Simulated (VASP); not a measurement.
# ZrTiSe4 (P6/mmm) in VASP: further runs

ZrTiSe4 is run at these levels: PBE; tasks: single point.

All numbers are computed with VASP 6.6.1; they aren't measurements. Logs are shortened: lines on timing, memory, paths and dates and some standing lists are left out, and cuts for length are marked.

## 1. The cell of the first run

It takes space group P6/mmm (No. 191, hexagonal). The conventional cell has a = 4.460 Å, b = 4.460 Å, c = 8.500 Å, α = 90.00°, β = 90.00°, γ = 120.00°. Zr (site symmetry 6/mmm) has 8 Se at 2.35 to 2.58 Å within 3.1 Å. Ti (site symmetry 6/mmm) has 2 Se at 1.90 Å within 2.5 Å. Se (site symmetry -6m2) has 3 Zr at 2.58 Å and 9 Se at 2.58 to 3.48 Å within 3.5 Å. Within 2.5 Å of Se (site symmetry 6mm) lie 1 Ti at 1.90 Å and 1 Zr at 2.35 Å.

The cell was generated, and may not be a known phase.

## 2. Single point, PBE, collinear spin

Input file INCAR:

```
SYSTEM = ZrTiSe4
PREC = Accurate
ENCUT = 500
EDIFF = 1E-6
ISMEAR = 0
SIGMA = 0.1
LREAL = .False.
LASPH = .True.
NELM = 200
ALGO = Normal
ISIF = 2
LWAVE = .False.
LCHARG = .False.
ISPIN = 2
MAGMOM = 0 1 0 0 0 0
LORBIT = 11
LMAXMIX = 4
GGA = PE
NBANDS = 37
GGA_COMPAT = .False.
```

Input file KPOINTS:

```
Automatic mesh
0
Gamma
  6 6 2
  0 0 0
```

Input file POSCAR:

```
ZrTiSe4
1.0
    4.4603310000      0.0000000000      0.0000000000
   -2.2301655000      3.8627599600      0.0000000000
    0.0000000000      0.0000000000      8.4995789700
Zr Ti Se
1 1 4
Direct
    0.0000000000      0.0000000000      0.5000000000
    0.0000000000      0.0000000000      0.0000000000
    0.3333333300      0.6666666700      0.5000000000
    0.6666666700      0.3333333300      0.5000000000
    0.0000000000      0.0000000000      0.7762350200
    0.0000000000      0.0000000000      0.2237649800
```

Potentials or basis: VASP PAW PBE potentials, release 64 (Zr_sv, Ti_sv, Se).

Run with:

```
cat potpaw_PBE.64/Zr_sv/POTCAR potpaw_PBE.64/Ti_sv/POTCAR potpaw_PBE.64/Se/POTCAR > POTCAR
mpirun -np 1 vasp_std > vasp.out
```

OUTCAR:

```text
SYSTEM = ZrTiSe4
   PREC = Accurate
   ENCUT = 500
   EDIFF = 1E-6
   ISMEAR = 0
   LREAL = .False.
   LASPH = .True.
   NELM = 200
   ISIF = 2
   ISPIN = 2
   LORBIT = 11
   GGA = PE

 ion  position               nearest neighbor table
   1  0.000  0.000  0.500-   5 2.35   6 2.35   3 2.58   4 2.58   4 2.58   3 2.58   4 2.58   3 2.58

   2  0.000  0.000  0.000-   5 1.90   6 1.90
   3  0.333  0.667  0.500-   1 2.58   4 2.58   4 2.58   1 2.58   1 2.58   4 2.58
   4  0.667  0.333  0.500-   1 2.58   3 2.58   3 2.58   1 2.58   1 2.58   3 2.58
   5  0.000  0.000  0.776-   2 1.90   1 2.35
   6  0.000  0.000  0.224-   2 1.90   1 2.35

  LATTYP: Found a hexagonal cell.
 ALAT       =     4.4603310000
 C/A-ratio  =     1.9055937710

  Lattice vectors:

 A1 = (   4.4603310000,   0.0000000000,   0.0000000000)
 A2 = (  -2.2301655000,   3.8627599600,   0.0000000000)
 A3 = (   0.0000000000,   0.0000000000,   8.4995789700)

Analysis of symmetry for initial positions (statically):
=====================================================================
 Subroutine PRICEL returns:
 Original cell was already a primitive cell.

 Routine SETGRP: Setting up the symmetry group for a
 hexagonal supercell.

 Subroutine GETGRP returns: Found 24 space group operations
 (whereof 24 operations were pure point group operations)
 out of a pool of 24 trial point group operations.

The static configuration has the point symmetry D_6h.

Analysis of symmetry for dynamics (positions and initial velocities):
=====================================================================
 Subroutine PRICEL returns:
 Original cell was already a primitive cell.

 Routine SETGRP: Setting up the symmetry group for a
 hexagonal supercell.

 Subroutine GETGRP returns: Found 24 space group operations
 (whereof 24 operations were pure point group operations)
 out of a pool of 24 trial point group operations.

The dynamic configuration has the point symmetry D_6h.

Analysis of structural, dynamic, and magnetic symmetry:
=====================================================================
 Subroutine PRICEL returns:
 Original cell was already a primitive cell.

 Routine SETGRP: Setting up the symmetry group for a
 hexagonal supercell.

 Subroutine GETGRP returns: Found 24 space group operations
 (whereof 24 operations were pure point group operations)
 out of a pool of 24 trial point group operations.

The overall configuration has the point symmetry D_6h.

[... 128 lines left out ...]
  energy-cutoff  :      500.00
  volume of cell :      146.44
 maximum number of plane-waves:      3728
 NGX is ok and might be reduce to    36
   NGX = 17   NGY = 17   NGZ = 31

 number of electron      47.9999993 magnetization       0.0591824

 Free energy of the ion-electron system (eV)
  ---------------------------------------------------
  ext. energy  EPLUGINS =         0.00000000
  ---------------------------------------------------
  free energy    TOTEN  =       -24.37883906 eV

  energy without entropy =      -24.35237081  energy(sigma->0) =      -24.36560494

 E-fermi :   4.4190     XC(G=0):  -9.2260

 val. band max:        4.4171151626   @ k =   0.5000   0.0000   0.0000
 cond. band min:       4.4240154380   @ k =   0.3333   0.0000   0.5000
 fundamental gap:      0.0069002753
 Fermi energy:         4.4189945513

 spin component 1

 k-point     1 :       0.0000    0.0000    0.0000
  band No.  band energies     occupation
      1     -52.9236      1.00000
      2     -43.8102      1.00000
      3     -29.6797      1.00000
      4     -29.2634      1.00000
      5     -29.2634      1.00000
      6     -22.3906      1.00000
[... 535 lines left out ...]
     35       9.8110      0.00000
     36       9.8110      0.00000
 Fermi energy:         4.4189945513

 spin component 2

 k-point     1 :       0.0000    0.0000    0.0000
  band No.  band energies     occupation
      1     -52.8942      1.00000
      2     -43.8087      1.00000
      3     -29.6565      1.00000
      4     -29.2304      1.00000
      5     -29.2304      1.00000
      6     -22.3882      1.00000
[... 535 lines left out ...]
     35       9.8432      0.00000
     36       9.8432      0.00000
 [bands above 36 left out]

------------------------ aborting loop because EDIFF is reached ----------------------------------------

  FORCE on cell =-STRESS in cart. coord.  units (eV):
  Direction    XX          YY          ZZ          XY          YZ          ZX
  --------------------------------------------------------------------------------------
  -------------------------------------------------------------------------------------
  Total       17.1232045     17.1232045     81.3594605      0.0000000     -0.0000000     -0.0000000
  in kB      187.3412452    187.3412456    890.1361100      0.0000000     -0.0000000     -0.0000000
  external PRESSURE =     421.6062003 kB  Pullay stress =       0.0000000 kB

 VOLUME and BASIS-vectors are now :
 -----------------------------------------------------------------------------
  energy-cutoff  :      500.00
  volume of cell :      146.44
      direct lattice vectors                 reciprocal lattice vectors
     4.460331000  0.000000000  0.000000000     0.224198608  0.129441126  0.000000000
    -2.230165500  3.862759960  0.000000000     0.000000000  0.258882253  0.000000000
     0.000000000  0.000000000  8.499578970     0.000000000  0.000000000  0.117652887

 POSITION                                       TOTAL-FORCE (eV/Angst)
 -----------------------------------------------------------------------------------
      0.00000      0.00000      4.24979         0.000000      0.000000      0.000000
      0.00000      0.00000      0.00000         0.000000      0.000000      0.000000
     -0.00000      2.57517      4.24979         0.000000     -0.000000      0.000000
      2.23017      1.28759      4.24979        -0.000000      0.000000      0.000000
      0.00000      0.00000      6.59767         0.000000      0.000000     -8.716057
      0.00000      0.00000      1.90191         0.000000     -0.000000      8.716057
 -----------------------------------------------------------------------------------
    total drift:                               -0.000000      0.000000      0.000000

  FREE ENERGIE OF THE ION-ELECTRON SYSTEM (eV)
  ---------------------------------------------------
  free  energy   TOTEN  =       -24.3788390612 eV

  energy  without entropy=      -24.3523708122  energy(sigma->0) =      -24.36560494

 total charge

# of ion       s       p       d       tot
------------------------------------------
    1        2.223   6.085   1.982  10.290
    2        2.268   6.341   2.342  10.951
    3        1.488   2.404   0.100   3.993
    4        1.488   2.404   0.100   3.993
    5        1.503   2.630   0.086   4.218
    6        1.503   2.630   0.086   4.218
--------------------------------------------------
tot         10.471  22.495   4.696  37.662

 magnetization (x)

# of ion       s       p       d       tot
------------------------------------------
    1        0.000   0.000   0.002   0.003
    2        0.002   0.001   0.028   0.031
    3       -0.000   0.000   0.000   0.000
    4       -0.000   0.000   0.000   0.000
    5        0.000  -0.001   0.001  -0.000
    6        0.000  -0.001   0.001  -0.000
--------------------------------------------------
tot          0.002  -0.001   0.032   0.033
```

Run time: 5.1 min. Hardware: 1 thread of AMD EPYC 9755, shared host; peak memory 0.37 GiB.

What came out:

```yaml
Free_energy: -24.3788 eV
Pressure: 42.2 GPa
Largest_force: 8.716 eV/Å
Net_moment: 0.06 μB per cell
Site_moments: Zr +0.00; Ti +0.03; Se +0.00, -0.00 (each value once) μB
Valence_electrons_inside_the_program's_atomic_spheres: Zr 10.29; Ti 10.95; Se 3.99, 4.22 (each value once)
```

Forces on the atoms (eV/Å):
```
Zr   0.000  0.000  0.000
Ti   0.000  0.000  0.000
Se   0.000  0.000  0.000
Se   0.000  0.000  0.000
Se   0.000  0.000 -8.716
Se   0.000  0.000  8.716
```

Levels at points of the mesh, in eV from the Fermi level:
Spin up:
```csv
k point,band 20,band 21,band 22,band 23,band 24,band 25,band 26,band 27,band 28,band 29
"(0.00, 0.00, 0.00)",-1.98,-1.29,-0.07,0.28,0.28,0.32,0.45,0.45,0.46,0.46
"(0.50, 0.00, 0.00)",-2.06,-1.79,-1.77,-0.23,-0.17,0.00,0.76,0.88,1.17,2.40
"(0.00, 0.00, 0.50)",-2.48,-2.44,-1.21,-0.09,-0.09,0.32,0.46,0.46,2.15,2.15
"(0.50, 0.00, 0.50)",-2.66,-1.77,-1.68,-1.45,-0.09,0.73,0.88,1.37,1.75,1.82
```
Spin down:
```csv
k point,band 21,band 22,band 23,band 24,band 25,band 26,band 27,band 28
"(0.00, 0.00, 0.00)",-1.25,-0.06,0.29,0.29,0.32,0.45,0.45,0.50
"(0.50, 0.00, 0.00)",-1.79,-1.77,-0.23,-0.13,0.01,0.76,0.92,1.21
"(0.00, 0.00, 0.50)",-2.43,-1.17,-0.09,-0.09,0.32,0.50,0.50,2.15
"(0.50, 0.00, 0.50)",-1.77,-1.67,-1.44,-0.05,0.73,0.92,1.41,1.75
```

Caveat: the k points lie up to 0.37 Å⁻¹ apart; forces of over 1 eV/Å act on the atoms, so gaps and moduli don't describe the material at rest.

## 3. Single point, PBE, collinear spin

This run uses another cell than the first one, of 34.32 Å³/atom.

Input file INCAR:

```
SYSTEM = ZrTiSe4
PREC     = Accurate       ! precision mode
ENCUT    = 500            ! plane-wave cutoff, eV
EDIFF    = 1E-6           ! SCF threshold, eV
ISMEAR   = 0              ! smearing method
SIGMA    = 0.1            ! smearing width, eV
LREAL    = .FALSE.        ! projectors in reciprocal space
LASPH    = .TRUE.         ! aspherical terms in the spheres
NELM     = 200            ! most SCF steps
ALGO     = Normal         ! electronic algorithm
ISIF     = 2              ! what is computed and relaxed
LWAVE    = .FALSE.        ! write WAVECAR
LCHARG   = .TRUE.         ! write CHGCAR
ISPIN    = 2              ! spin polarisation
MAGMOM   = 0 1 0 0 0 0    ! initial moments
LORBIT   = 11             ! projections on sites
LMAXMIX  = 4              ! l up to which the mixer works
GGA      = PE             ! functional
LELF     = .TRUE.         ! ELF
LVHAR    = .TRUE.       
NBANDS   = 37             ! bands
GGA_COMPAT= .FALSE.
```

Input file KPOINTS:

```
Automatic mesh
0
G
  6 6 2
  0 0 0
```

Input file POSCAR:

```
ZrTiSe4
1.0
    4.8701942351      0.0000000000      0.0000000000
   -2.4350971175      4.2177119289      0.0000000000
    0.0000000000      0.0000000000     10.0240340550
Zr Ti Se
1 1 4
Direct
    0.0000000000      0.0000000000      0.5000000000
    0.0000000000      0.0000000000      0.0000000000
    0.3333333333      0.6666666667      0.5000000000
    0.6666666667      0.3333333333      0.5000000000
    0.0000000000      0.0000000000      0.7691963179
    0.0000000000      0.0000000000      0.2308036821
```

Potentials or basis: VASP PAW PBE potentials, release 64 (Zr_sv, Ti_sv, Se).

Run with:

```
cat potpaw_PBE.64/Zr_sv/POTCAR potpaw_PBE.64/Ti_sv/POTCAR potpaw_PBE.64/Se/POTCAR > POTCAR
mpirun -np 1 vasp_std > vasp.out
```

Wall time 7.4 min (1 thread of AMD EPYC 9755, shared host); peak memory 0.45 GiB.

Results (log left out):

```
Free energy                                           : -32.0004 eV
Pressure                                              : 0.1 GPa
Largest force                                         : 0.059 eV/Å
Net moment                                            : 1.08 μB per cell
Site moments                                          : Zr +0.01; Ti +0.96; Se -0.05, -0.06 (each value once) μB
Valence electrons inside the program's atomic spheres : Zr 9.63; Ti 10.15; Se 3.80, 3.88 (each value once)
```

Forces in eV/Å, atoms in the order of the input:
```
Zr   0.000  0.000  0.000
Ti   0.000  0.000  0.000
Se   0.000  0.000  0.000
Se   0.000  0.000  0.000
Se   0.000  0.000 -0.059
Se   0.000  0.000  0.059
```

Stress tensor (GPa, compression positive):
```
0.07 0.00 0.00
0.00 0.07 0.00
0.00 0.00 0.25
```

Levels at points of the mesh, in eV from the Fermi level:
Spin up:
| k point | band 20 | band 21 | band 22 | band 23 | band 24 | band 25 | band 26 | band 27 | band 28 | band 29 |
| --- | --- | --- | --- | --- | --- | --- | --- | --- | --- | --- |
| (0.00, 0.00, 0.00) | -1.19 | -1.15 | -0.86 | 0.01 | 0.01 | 0.04 | 0.04 | 0.37 | 0.56 | 0.56 |
| (0.50, 0.00, 0.00) | -1.41 | -1.28 | -0.93 | -0.84 | -0.26 | 0.21 | 0.23 | 0.42 | 0.56 | 1.49 |
| (0.00, 0.00, 0.50) | -1.26 | -1.26 | -0.84 | -0.34 | -0.34 | 0.01 | 0.01 | 0.37 | 1.67 | 1.67 |
| (0.50, 0.00, 0.50) | -1.48 | -1.28 | -1.01 | -0.90 | -0.25 | 0.18 | 0.23 | 0.62 | 1.24 | 1.47 |
Spin down:
```csv
k point,band 21,band 22,band 23,band 24,band 25,band 26
"(0.00, 0.00, 0.00)",-1.17,0.01,0.01,0.08,0.25,0.86
"(0.50, 0.00, 0.00)",-1.29,-0.99,-0.92,0.18,0.71,0.84
"(0.00, 0.00, 0.50)",-1.32,-0.28,-0.28,0.11,0.25,1.18
"(0.50, 0.00, 0.50)",-1.29,-1.10,-0.89,0.16,0.85,1.42
```
